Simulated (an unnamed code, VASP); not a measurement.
One calculation of PIr, two programs

```
Ir P
1.0
     0.00000    2.36902    2.36902
     2.36902    0.00000    2.36902
     2.36902    2.36902    0.00000
Ir P
1 1
Cartesian
  0.0000 0.0000 0.0000
  2.3690 2.3690 2.3690
```

Alike in both runs: task relaxation of cell and atoms; functional PBE; k mesh 13 × 13 × 13; occupations fermi-dirac, width 0.05 eV; no spin polarisation.

|  | VASP | unnamed code |
| --- | --- | --- |
| version | VASP 6.6.1 | unnamed code |
| potentials or method | VASP PAW PBE potentials, release 64 (Ir, P) | PAW with the unnamed code's default frozen-core files, scalar-relativistic |
| plane-wave cutoff (eV) | 600 | 420 |
| valence electrons in the cell | 14 | 22 |

```tsv
	VASP	unnamed code	unnamed code less VASP
relaxed volume (Å³/atom)	15.00	14.97	-0.028
relaxed cell length with the largest relative difference (Å)	3.488	3.486	-0.0021
energy change over the relaxation (meV/atom)	-160	-153	+7.4
```

The two sets of potentials don't hold the same shells in valence.

The runs have no spin-orbit coupling, so splittings on Ir are missing.
